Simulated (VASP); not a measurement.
Input:

```
Sn
1.0
    0.00000     3.33066     3.33066
    3.33066     0.00000     3.33066
    3.33066     3.33066     0.00000
Sn
2
Direct
  0.00000   0.00000   0.00000
  0.25000   0.25000   0.25000
```

Method: r2SCAN+rVV10, VASP's PBE PAW potentials (set 64) (plane waves; VASP). Settings: 520 eV cut-off, 10×10×10 Γ-centred mesh, first-order Methfessel-Paxton smearing of 0.10 eV, potentials Sn_d.

Give the stress tensor in GPa (positive for a compressed cell).

```
-2.28   0.00   0.00
 0.00  -2.28   0.00
 0.00   0.00  -2.28
```
The pressure is its mean diagonal, -2.28 GPa.

The compound is Sn in the diamond structure, grey tin, stable below 13 °C. This cell is one point of a volume scan, at 1.06 of the reference volume.
